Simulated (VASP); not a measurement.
Crystal: NaCr.

```
Na Cr
1.0
     3.26383    0.00000    0.00000
     0.00000    3.26383    0.00000
     0.00000    0.00000    3.26383
Na Cr
1 1
Direct
  0.50000 0.50000 0.50000
  0.00000 0.00000 0.00000
```

The cell was built by a generator and needn't be a form met in nature.

| Property | Result |
| --- | --- |
| Program | VASP 6.6.1 |
| Task | relaxation of cell and atoms |
| Functional | PBE |
| Potentials or basis | VASP PAW PBE potentials, release 64 (Na_pv, Cr_pv) |
| Cutoff | 600 eV |
| k mesh | 8 × 8 × 8 |
| Occupations | methfessel-paxton, width 0.2 eV |
| Spin | collinear spin, ferromagnetic start |
| Starting moments | [0.0, 3.0] μB |

At the start: pressure 15.5 GPa; volume 17.38 Å³/atom.

Question: Where does the relaxation end?

Answer: Over 6 steps the energy falls by 264.2 meV/atom and the volume is 25.03 Å³/atom (+44.0 %); space group Pm-3m (No. 221, to 0.05 Å); moment 4.94 μB per cell.

The path:
| step | energy change (eV) | largest force (eV/Å) | pressure (GPa) | volume (Å³) |
| --- | --- | --- | --- | --- |
| 1 | 0.0000 | 0.0000 | 15.50 | 34.77 |
| 2 | -0.4577 | 0.0000 | 3.38 | 43.94 |
| 3 | -0.5207 | 0.0000 | 1.09 | 47.81 |
| 4 | -0.4882 | 0.0000 | -1.95 | 56.22 |
| 5 | -0.5283 | 0.0000 | -0.10 | 50.41 |
| 6 | -0.5283 | 0.0000 | 0.02 | 50.06 |

Final structure:
```yaml
crystal:
  lattice:
    - [3.68549, 0.00000, 0.00000]
    - [0.00000, 3.68549, 0.00000]
    - [0.00000, 0.00000, 3.68549]
  atoms:
    - { symbol: Na, position: [0.50000, 0.50000, 0.50000] }
    - { symbol: Cr, position: [0.00000, 0.00000, 0.00000] }
```

Caveat: the volume moved by over 15 % at a fixed basis, so the end points are rough.

Run time: the PBE cell relaxation behind this (2 atoms in its input) took 5.8 min on one MPI rank of Intel Xeon Platinum 8175M (Skylake/Cascade Lake). Launch command: `mpirun -np 1 vasp_std > vasp.out`. The host was shared, so the time is rough.
